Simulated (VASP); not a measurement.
Level of theory: SCAN meta-GGA, VASP's PBE PAW potentials (set 64) (plane waves; VASP 6.6.1).

Input for VASP

POSCAR:
```
AuAl2
1
    0.0000000000     3.0000000000     3.0000000000
    3.0000000000     0.0000000000     3.0000000000
    3.0000000000     3.0000000000     0.0000000000
Al Au
2 1
Direct
  0.2500000000   0.2500000000   0.2500000000
  0.7500000000   0.7500000000   0.7500000000
  0.0000000000   0.0000000000   0.0000000000
```

INCAR:
```
SYSTEM = AuAl2
PREC = Accurate
ENCUT = 520
EDIFF = 1E-6
NELM = 100
ALGO = Normal
LREAL = .FALSE.
LASPH = .TRUE.
ISMEAR = 1
SIGMA = 0.1
METAGGA = SCAN
LMIXTAU = .TRUE.
LMAXMIX = 6
LWAVE = .FALSE.
LCHARG = .FALSE.
IBRION = 2
ISIF = 3
NSW = 60
EDIFFG = -0.02
```

### KPOINTS
```
K-points
0
G
  8 8 8
```

POTCAR, in this order: Al Au (PBE.64 set). Program: vasp_std.

The run wrote:

### OUTCAR
```
 ion  position               nearest neighbor table
   1  0.250  0.250  0.250-   3 2.60   3 2.60   3 2.60   3 2.60   2 3.00   2 3.00   2 3.00   2 3.00
                             2 3.00   2 3.00
   2  0.750  0.750  0.750-   3 2.60   3 2.60   3 2.60   3 2.60   1 3.00   1 3.00   1 3.00   1 3.00
                             1 3.00   1 3.00
   3  0.000  0.000  0.000-   2 2.60   2 2.60   2 2.60   1 2.60   2 2.60   1 2.60   1 2.60   1 2.60
  LATTYP: Found a face centered cubic cell.
 ALAT       =     6.0000000000
 Subroutine PRICEL returns:
 Original cell was already a primitive cell.
 Subroutine GETGRP returns: Found 48 space group operations
The static configuration has the point symmetry O_h .
The dynamic configuration has the point symmetry O_h .
 Subroutine INISYM returns: Found 48 space group operations
 Subroutine IBZKPT returns following result:
 Found     29 irreducible k-points:

 Following reciprocal coordinates:
            Coordinates               Weight
  0.000000  0.000000  0.000000      1.000000
  0.125000  0.000000  0.000000      8.000000
  0.250000  0.000000  0.000000      8.000000
  0.375000  0.000000  0.000000      8.000000
  0.500000  0.000000  0.000000      4.000000
  0.125000  0.125000  0.000000      6.000000
  0.250000  0.125000  0.000000     24.000000
  0.375000  0.125000  0.000000     24.000000
  0.500000  0.125000  0.000000     24.000000
 -0.375000  0.125000  0.000000     24.000000
 -0.250000  0.125000  0.000000     24.000000
 -0.125000  0.125000  0.000000     12.000000
  0.250000  0.250000  0.000000      6.000000
  0.375000  0.250000  0.000000     24.000000
  0.500000  0.250000  0.000000     24.000000
 -0.375000  0.250000  0.000000     24.000000
 -0.250000  0.250000  0.000000     12.000000
  0.375000  0.375000  0.000000      6.000000
  0.500000  0.375000  0.000000     24.000000
 -0.375000  0.375000  0.000000     12.000000
  0.500000  0.500000  0.000000      3.000000
...
```

File OSZICAR:
```
       N       E                     dE             d eps       ncg     rms          rms(c)
DAV:   1    -0.164435864026E+02   -0.16444E+02   -0.73692E+03   736   0.121E+03
DAV:   2    -0.912604625197E+02   -0.74817E+02   -0.69295E+02   800   0.208E+02
DAV:   3    -0.933121501225E+02   -0.20517E+01   -0.20224E+01   856   0.351E+01
DAV:   4    -0.933288452308E+02   -0.16695E-01   -0.16672E-01   816   0.366E+00
DAV:   5    -0.933291182543E+02   -0.27302E-03   -0.27301E-03   888   0.500E-01    0.117E+01
DAV:   6    -0.868446867669E+02    0.64844E+01   -0.10470E+01   780   0.380E+01    0.438E+00
DAV:   7    -0.871847560548E+02   -0.34007E+00   -0.96756E-01   712   0.114E+01    0.205E+00
DAV:   8    -0.866800617829E+02    0.50469E+00   -0.10130E+00   708   0.111E+01    0.991E-01
DAV:   9    -0.868162471258E+02   -0.13619E+00   -0.87300E-01   700   0.110E+01    0.227E-01
DAV:  10    -0.868636634982E+02   -0.47416E-01   -0.28885E-01   716   0.603E+00    0.335E-01
DAV:  11    -0.868575956889E+02    0.60678E-02   -0.28927E-02   748   0.183E+00    0.155E-01
DAV:  12    -0.868800256161E+02   -0.22430E-01   -0.61365E-02   740   0.260E+00    0.237E-01
DAV:  13    -0.868587917088E+02    0.21234E-01   -0.48836E-02   716   0.240E+00    0.568E-02
DAV:  14    -0.868581019036E+02    0.68981E-03   -0.95904E-03   736   0.135E+00    0.389E-02
DAV:  15    -0.868576168280E+02    0.48508E-03   -0.11030E-03   732   0.509E-01    0.311E-02
DAV:  16    -0.868576602888E+02   -0.43461E-04   -0.60612E-05   820   0.112E-01    0.264E-02
DAV:  17    -0.868576328319E+02    0.27457E-04   -0.97290E-05   704   0.145E-01    0.120E-02
DAV:  18    -0.868577246644E+02   -0.91832E-04   -0.62669E-04   712   0.330E-01    0.223E-02
DAV:  19    -0.868576458264E+02    0.78838E-04   -0.16552E-04   704   0.194E-01    0.233E-02
DAV:  20    -0.868576210264E+02    0.24800E-04   -0.59324E-05   732   0.878E-02    0.756E-03
DAV:  21    -0.868576220897E+02   -0.10633E-05   -0.83675E-06   768   0.342E-02    0.260E-03
DAV:  22    -0.868576216901E+02    0.39962E-06   -0.29097E-06   716   0.267E-02
   1 F= -.86857622E+02 E0= -.86857235E+02  d E =-.868576E+02
       N       E                     dE             d eps       ncg     rms          rms(c)
DAV:   1    -0.871029084879E+02   -0.24529E+00   -0.33668E+00   740   0.224E+01    0.261E+00
DAV:   2    -0.869052527967E+02    0.19766E+00   -0.10605E+00   720   0.124E+01    0.849E-01
DAV:   3    -0.868728904854E+02    0.32362E-01   -0.25248E-01   700   0.519E+00    0.428E-01
DAV:   4    -0.868714218450E+02    0.14686E-02   -0.13007E-01   700   0.414E+00    0.255E-01
DAV:   5    -0.868583904501E+02    0.13031E-01   -0.47681E-02   704   0.230E+00    0.156E-01
DAV:   6    -0.868638489043E+02   -0.54585E-02   -0.16052E-02   728   0.136E+00    0.172E-01
DAV:   7    -0.868585688523E+02    0.52801E-02   -0.11422E-02   708   0.121E+00    0.548E-02
DAV:   8    -0.868579156001E+02    0.65325E-03   -0.10340E-03   724   0.376E-01    0.273E-02
DAV:   9    -0.868577883298E+02    0.12727E-03   -0.34001E-04   720   0.249E-01    0.745E-03
DAV:  10    -0.868577671750E+02    0.21155E-04   -0.88665E-05   696   0.136E-01    0.865E-03
DAV:  11    -0.868577696515E+02   -0.24765E-05   -0.25986E-05   704   0.789E-02    0.560E-03
DAV:  12    -0.868577657850E+02    0.38665E-05   -0.14585E-05   712   0.568E-02    0.560E-03
DAV:  13    -0.868577652848E+02    0.50025E-06   -0.50771E-06   712   0.365E-02
   2 F= -.86857765E+02 E0= -.86857661E+02  d E =-.143595E-03
       N       E                     dE             d eps       ncg     rms          rms(c)
DAV:   1    -0.869169616738E+02   -0.59196E-01   -0.76505E-01   748   0.106E+01    0.125E+00
DAV:   2    -0.868797551084E+02    0.37207E-01   -0.23074E-01   712   0.564E+00    0.446E-01
DAV:   3    -0.868709813137E+02    0.87738E-02   -0.92475E-02   700   0.320E+00    0.301E-01
DAV:   4    -0.868696004204E+02    0.13809E-02   -0.46574E-02   700   0.243E+00    0.150E-01
DAV:   5    -0.868658046664E+02    0.37958E-02   -0.17722E-02   704   0.148E+00    0.920E-02
DAV:   6    -0.868669415311E+02   -0.11369E-02   -0.39931E-03   716   0.807E-01    0.824E-02
DAV:   7    -0.868656247222E+02    0.13168E-02   -0.30749E-03   700   0.718E-01    0.271E-02
DAV:   8    -0.868654329646E+02    0.19176E-03   -0.30719E-04   720   0.221E-01    0.139E-02
DAV:   9    -0.868654178808E+02    0.15084E-04   -0.11245E-04   720   0.141E-01    0.426E-03
DAV:  10    -0.868654041680E+02    0.13713E-04   -0.20097E-05   700   0.665E-02    0.607E-03
DAV:  11    -0.868654056627E+02   -0.14947E-05   -0.14609E-06   516   0.184E-02    0.490E-03
DAV:  12    -0.868654049537E+02    0.70900E-06   -0.40758E-06   704   0.286E-02
   3 F= -.86865405E+02 E0= -.86865241E+02  d E =-.778326E-02
```

**OUTCAR**
```
------------------------ aborting loop because EDIFF is reached ----------------------------------------
  FORCE on cell =-STRESS in cart. coord.  units (eV):
  Direction    XX          YY          ZZ          XY          YZ          ZX
  --------------------------------------------------------------------------------------
  Total        0.0049989      0.0049989      0.0049989     -0.0000000      0.0000000      0.0000000
  in kB        0.1512224      0.1512224      0.1512224     -0.0000000      0.0000000      0.0000000
  external PRESSURE =       0.1512224 kB  Pullay stress =       0.0000000 kB
  volume of cell :       52.96
      direct lattice vectors                 reciprocal lattice vectors
     0.000000000  2.980667021  2.980667021    -0.167747688  0.167747688  0.167747688
     2.980667021 -0.000000000  2.980667021     0.167747688 -0.167747688  0.167747688
     2.980667021  2.980667021  0.000000000     0.167747688  0.167747688 -0.167747688
 POSITION                                       TOTAL-FORCE (eV/Angst)
 -----------------------------------------------------------------------------------
      1.49033      1.49033      1.49033        -0.000000      0.000000      0.000000
      4.47100      4.47100      4.47100         0.000000     -0.000000     -0.000000
      0.00000     -0.00000      0.00000        -0.000000     -0.000000     -0.000000
 -----------------------------------------------------------------------------------
    total drift:                                0.000000     -0.000000      0.000000
  FREE ENERGIE OF THE ION-ELECTRON SYSTEM (eV)
  ---------------------------------------------------
  free  energy   TOTEN  =       -86.8654049537 eV

  energy  without entropy=      -86.8649142477  energy(sigma->0) =      -86.86524139

 reached required accuracy - stopping structural energy minimisation
```
(Selected blocks of OUTCAR.)

### CONTCAR
```
AuAl2
   1.00000000000000
     0.0000000000000000    2.9806670210828701    2.9806670210828701
     2.9806670210828701   -0.0000000000000000    2.9806670210828701
     2.9806670210828701    2.9806670210828701    0.0000000000000000
  Al              Au
     2     1
Direct
     0.2500000000000000    0.2500000000000000    0.2500000000000000
     0.7500000000000000    0.7500000000000000    0.7500000000000000
     0.0000000000000000    0.0000000000000000    0.0000000000000000
```

The compound is AuAl2 in the fluorite structure. This run relaxes it. Symmetry was kept, so distortions that lower it aren't found. The start is a generated cell with a rounded lattice constant of 6 Å. The electron count is odd and the run is not spin-polarised, which forces a metal.
